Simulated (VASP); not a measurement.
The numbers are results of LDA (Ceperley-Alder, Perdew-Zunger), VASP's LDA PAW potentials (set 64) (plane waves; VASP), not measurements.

VASP ran on this input.

### INCAR
```
SYSTEM = Sn
PREC = Accurate; ENCUT = 400; LREAL = .FALSE.
LASPH = .TRUE.; ICHARG = 11
EDIFF = 1E-7; NELM = 100; ALGO = Normal
LMAXMIX = 4
ISMEAR = 0; SIGMA = 0.05
LWAVE = .FALSE.; LCHARG = .FALSE.; LORBIT = 11
```

File KPOINTS:
```
k-points along high-symmetry lines
11
Line-mode
Reciprocal
  0.000000   0.000000   0.000000 ! GAMMA
  0.000000   0.000000   0.500000 ! X

  0.000000   0.000000   0.500000 ! X
 -0.500000   0.500000   0.500000 ! M

 -0.500000   0.500000   0.500000 ! M
  0.000000   0.000000   0.000000 ! GAMMA

  0.000000   0.000000   0.000000 ! GAMMA
  0.323971   0.323971  -0.323971 ! Z

 -0.323971   0.676029   0.323971 ! Z_0
 -0.500000   0.500000   0.500000 ! M

  0.000000   0.000000   0.500000 ! X
  0.250000   0.250000   0.250000 ! P

  0.250000   0.250000   0.250000 ! P
  0.000000   0.500000   0.000000 ! N

  0.000000   0.500000   0.000000 ! N
  0.000000   0.000000   0.000000 ! GAMMA
```

**POSCAR**
```
Sn
1
   -2.8883353696     2.8883353696     1.5660270431
    2.8883353696    -2.8883353696     1.5660270431
    2.8883353696     2.8883353696    -1.5660270431
Sn
2
Direct
  0.7500000000   0.2500000000   0.5000000000
  1.0000000000   1.0000000000   0.0000000000
```

POTCAR, in this order: Sn_d (LDA.64 set). Program: vasp_std. Read from the step before: CHGCAR.

What VASP printed:

### OUTCAR
```
 ion  position               nearest neighbor table
   1  0.750  0.250  0.500-   2 2.99   2 2.99   2 2.99   2 2.99   2 3.72   2 3.72   2 3.72   2 3.72
  LATTYP: Found a body centered tetragonal cell.
 ALAT       =     5.7766707392
 C/A-ratio  =     0.5421901693
 Subroutine PRICEL returns:
 Original cell was already a primitive cell.
 Subroutine GETGRP returns: Found 16 space group operations
The static configuration has the point symmetry D_2d.
 The point group associated with its full space group is D_4h.
The dynamic configuration has the point symmetry D_2d.
 Subroutine INISYM returns: Found 16 space group operations
   k-points           NKPTS =     88   k-points in BZ     NKDIM =     88   number of bands    NBANDS=     18
   number of dos      NEDOS =    301   number of ions     NIONS =      2
   total plane-waves  NPLWV =  27000
   dimension x,y,z NGX =    30 NGY =   30 NGZ =   30
   dimension x,y,z NGXF=    60 NGYF=   60 NGZF=   60
   ions per type =               2
   PREC   = accura    normal or accurate (medium, high low for compatibility)
   ISTART =      0    job   : 0-new  1-cont  2-samecut
   ICHARG =     11    charge: 1-file 2-atom 10-const
   ISPIN  =      1    spin polarized calculation?
   LNONCOLLINEAR =      F non collinear calculations
   LSORBIT =      F    spin-orbit coupling
   INIWAV =      1    electr: 0-lowe 1-rand  2-diag
   ENCUT  =  400.0 eV  29.40 Ry    5.42 a.u.   7.13  7.13  7.13*2*pi/ulx,y,z
   NELM   =    100;   NELMIN=  2; NELMDL= -5     # of ELM steps
   EDIFF  = 0.1E-06   stopping-criterion for ELM
   LREAL  =      F    real-space projection
   NLSPLINE    = F    spline interpolate recip. space projectors
   LMAXMIX     =    4 max onsite mixed and CHGCAR
   VOSKOWN=      0    Vosko Wilk Nusair interpolation
   EDIFFG = 0.1E-05   stopping-criterion for IOM
   NSW    =      0    number of steps for IOM
   NBLOCK =      1;   KBLOCK =      1    inner block; outer block
   IBRION =     -1    ionic relax: 0-MD 1-quasi-New 2-CG
   NFREE  =      0    steps in history (QN), initial steepest desc. (CG)
   ISIF   =      2    stress and relaxation
   ISYM   =      2    0-nonsym 1-usesym 2-fastsym
   TEIN   =    0.0    initial temperature
...
```

### OSZICAR
```
       N       E                     dE             d eps       ncg     rms          rms(c)
DAV:   1     0.186125909930E+03    0.18613E+03   -0.13218E+04  3178   0.213E+03
DAV:   2     0.548193252170E+01   -0.18064E+03   -0.17857E+03  3174   0.412E+02
DAV:   3    -0.105855519927E+02   -0.16067E+02   -0.15923E+02  3716   0.132E+02
DAV:   4    -0.110203855047E+02   -0.43483E+00   -0.43445E+00  3628   0.240E+01
DAV:   5    -0.110370842855E+02   -0.16699E-01   -0.16698E-01  4362   0.412E+00
DAV:   6    -0.110374763721E+02   -0.39209E-03   -0.39209E-03  3854   0.523E-01
DAV:   7    -0.110374932877E+02   -0.16916E-04   -0.16917E-04  4398   0.953E-02
DAV:   8    -0.110374939225E+02   -0.63479E-06   -0.63409E-06  3892   0.136E-02
DAV:   9    -0.110374939572E+02   -0.34674E-07   -0.35324E-07  2462   0.244E-03
   1 F= -.11037494E+02 E0= -.11037367E+02  d E =-.253918E-03
```

**OUTCAR**
```
 val. band max:        8.2598946634   @ k =   0.0000   0.0000   0.4500

 cond. band min:       8.3697535818   @ k =   0.1620   0.1620  -0.1620



 k-point     1 :       0.0000    0.0000    0.0000
  band No.  band energies     occupation
      1     -13.4332      2.00000
      2     -13.3428      2.00000
      3     -13.2929      2.00000
      4     -13.2836      2.00000
      5     -13.1046      2.00000
      6     -13.1046      2.00000
      7     -13.0930      2.00000
      8     -13.0930      2.00000
      9     -12.9967      2.00000
     10     -12.8771      2.00000
     11      -3.2602      2.00000
     12       4.5109      2.00000
     13       6.0857      2.00000
     14       6.0857      2.00000
     15      11.1815      0.00000
     16      14.4876      0.00000
     17      14.4877      0.00000
     18      15.3012      0.00000

 k-point     2 :       0.0000    0.0000    0.0500
  band No.  band energies     occupation
      1     -13.4309      2.00000
      2     -13.3432      2.00000
      3     -13.2909      2.00000
      4     -13.2850      2.00000
      5     -13.1056      2.00000
      6     -13.1033      2.00000
      7     -13.0924      2.00000
      8     -13.0921      2.00000
      9     -12.9980      2.00000
     10     -12.8795      2.00000
     11      -3.2371      2.00000
     12       4.2617      2.00000
     13       6.1136      2.00000
     14       6.2897      2.00000
     15      11.2894      0.00000
     16      14.2388      0.00000
     17      14.3493      0.00000
     18      15.3310      0.00000

 k-point     3 :       0.0000    0.0000    0.1000
  band No.  band energies     occupation
      1     -13.4239      2.00000
      2     -13.3444      2.00000
      3     -13.2892      2.00000
      4     -13.2848      2.00000
      5     -13.1090      2.00000
      6     -13.0997      2.00000
      7     -13.0906      2.00000
      8     -13.0896      2.00000
      9     -13.0022      2.00000
     10     -12.8867      2.00000
...
```

This phase of tin comes out as a metal: band 13 is full at Γ and empty at X, so it crosses the Fermi level. The band maximum and minimum that VASP prints are therefore not the edges of a gap.

The density is held fixed in this step, so its total energy and stress have no physical meaning. Unless said otherwise, spin-orbit coupling is left out, though it shifts the bands of the heavy elements here.

The structure comes from a computed database's Sn entry (I4_1/amd); how it stands against other phases isn't given here. It was relaxed first, which changed the volume by -6 %.
